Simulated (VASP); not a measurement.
# Results of a VASP single-point calculation on LaAs (strained zincblende)

POSCAR

```
La As
 1.0000000000000000
     0.2467215174000000    3.4768464997000001    3.4768464997000001
     3.4768464997000001    0.2467215174000000    3.4768464997000001
     3.4768464997000001    3.4768464997000001    0.2467215174000000
 La  As
   1   1
Cartesian
  0.0497121604738054  0.0497121604738054  0.0497121604738054
  1.7503914687261943  1.7503914687261943  1.7503914687261941
```

The gap between bands v and c is 1.57 eV and the least direct gap is 1.61 eV.

Band v is the last that the valence electrons fill when counted band by band, and c is the next. Levels in eV from the top of v:

| point | v−1 | v | c | c+1 |
| --- | --- | --- | --- | --- |
| Γ | -1.12 | -1.12 | 1.92 | 3.12 |
| X | -0.25 | 0.00 | 1.74 | 2.93 |
| K | -0.60 | -0.24 | 1.69 | 2.90 |
| L | -1.00 | -0.88 | 2.71 | 2.79 |
| W | -1.06 | -0.03 | 1.58 | 2.78 |

Q: Which of these levels of theory gave these results?
A. HSE06
B. LDA
C. r²SCAN
D. PBE
E. PBE0
F. PBEsol
G. PBE with spin–orbit coupling

A: C.

The INCAR was:

```
PREC = Accurate
IBRION = -1
METAGGA = R2SCAN
LREAL = .FALSE.
NSW = 0
EDIFF = 1E-7
LCHARG = .FALSE.
ENCUT = 520
SIGMA = 0.01
LASPH = .TRUE.
NBANDS = 15
NELM = 120
ISMEAR = 0
LWAVE = .FALSE.
ISIF = 2
ALGO = Normal
```

The r2SCAN single point behind this (2 atoms in its input) took 3.4 min (wall time) on one MPI rank of Intel Xeon Platinum 8488C. Launch command: `mpirun -np 1 vasp_std`. The host was shared with other jobs.
